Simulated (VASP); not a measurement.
Computed with PBE GGA with D3 dispersion (Becke-Johnson damping), VASP's PBE PAW potentials (set 64) (plane waves; VASP).

VASP ran on this input.

**POSCAR**
```
Be2C
1
    0.0000000000     2.1384617478     2.1384617478
    2.1384617478     0.0000000000     2.1384617478
    2.1384617478     2.1384617478     0.0000000000
Be C
2 1
Direct
  0.2500000000   0.2500000000   0.2500000000
  0.7500000000   0.7500000000   0.7500000000
  0.0000000000   0.0000000000   0.0000000000
```

### KPOINTS
```
K-points
0
Gamma
10 10 10
```

INCAR:
```
SYSTEM  =  Be2C
PREC  =  Accurate; ENCUT  =  520; LREAL  =  F
LASPH  =  T
EDIFF  =  1E-7; NELM  =  100; ALGO  =  Normal
ISMEAR  =  -5
GGA  =  PE; IVDW  =  12
ISIF  =  2
LWAVE  =  F; LCHARG  =  T; LORBIT  =  11
NEDOS  =  601
LEFG  =  T
```

POTCAR, in this order: Be C (PBE.64 set). Program: vasp_std.

Problem. Predict the energy per atom (σ→0), dispersion energy, band gap (on the k-mesh).

Solution. 
```json
{
  "energy per atom (σ→0)": "-592.1 kJ/mol of atoms",
  "dispersion_energy": "-0.972 eV",
  "band gap (on the k-mesh)": "1.17 eV"
}
```

File OSZICAR:
```
...
DAV:   7    -0.174466094103E+02    0.63692E-01   -0.17714E-01  1080   0.343E+00    0.129E+00
DAV:   8    -0.174368998886E+02    0.97095E-02   -0.10482E-02   768   0.155E+00    0.142E-01
DAV:   9    -0.174369407068E+02   -0.40818E-04   -0.56244E-05  1232   0.732E-02    0.110E-01
DAV:  10    -0.174369802051E+02   -0.39498E-04   -0.11448E-04   800   0.984E-02    0.107E-02
DAV:  11    -0.174369772250E+02    0.29802E-05   -0.28277E-05   912   0.305E-02    0.259E-03
DAV:  12    -0.174369771020E+02    0.12302E-06   -0.91324E-07   904   0.871E-03    0.116E-03
DAV:  13    -0.174369770970E+02    0.49147E-08   -0.57616E-08   560   0.206E-03
   1 F= -.18408758E+02 E0= -.18408758E+02  d E =0.000000E+00
```

The compound is Be2C in the antifluorite structure. It was relaxed first.
